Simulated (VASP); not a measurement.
Consider the following.

```cif
data_Al4Sb4
_chemical_formula_sum 'Al4 Sb4'
_space_group_name_H-M_alt 'F-43m'
_space_group_IT_number 216
_space_group_name_Hall 'F -4 2 3'
_cell_length_a 6.18283
_cell_length_b 6.18283
_cell_length_c 6.18283
_cell_angle_alpha 90.000
_cell_angle_beta 90.000
_cell_angle_gamma 90.000
loop_
_atom_site_label
_atom_site_type_symbol
_atom_site_symmetry_multiplicity
_atom_site_Wyckoff_symbol
_atom_site_fract_x
_atom_site_fract_y
_atom_site_fract_z
_atom_site_occupancy
Al1 Al 4 a 0.00000 0.00000 0.00000 1
Sb1 Sb 4 d 0.75000 0.75000 0.75000 1
```
(The calculation used a cell of 2 atoms; values per cell refer to that cell.)

Computed with r2SCAN meta-GGA, VASP's PBE PAW potentials (set 64) (plane waves; VASP). Numerical set-up: 480 eV cut-off, 8×8×8 Γ-centred mesh, Gaussian smearing of 0.050 eV, potentials Al Sb.

Each relaxation starts from this cell; other phases were not tried.

Problem. The cell is relaxed at 15 GPa. What happens?

Solution. The volume per atom goes from 29.54 to 24.64 Å³ (-16.6 %), and the cell becomes a = b = c = 5.820 Å, α = β = γ = 90.00°, space group F-43m. The gap on the mesh goes from 1.51 to 1.15 eV.

Problem. The cell is relaxed at 20 GPa. What happens?

Solution. The volume per atom goes from 29.54 to 23.65 Å³ (-19.9 %), and the cell becomes a = 5.7410 Å, b = 5.7410 Å, c = 5.7410 Å, α = 90.00°, β = 90.00°, γ = 90.00°, space group F-43m. The gap on the mesh goes from 1.51 to 1.05 eV.

Failed runs are left out, and for metals the shear rows, which the mesh's noise covers.

The compound is AlSb in the zinc blende structure.
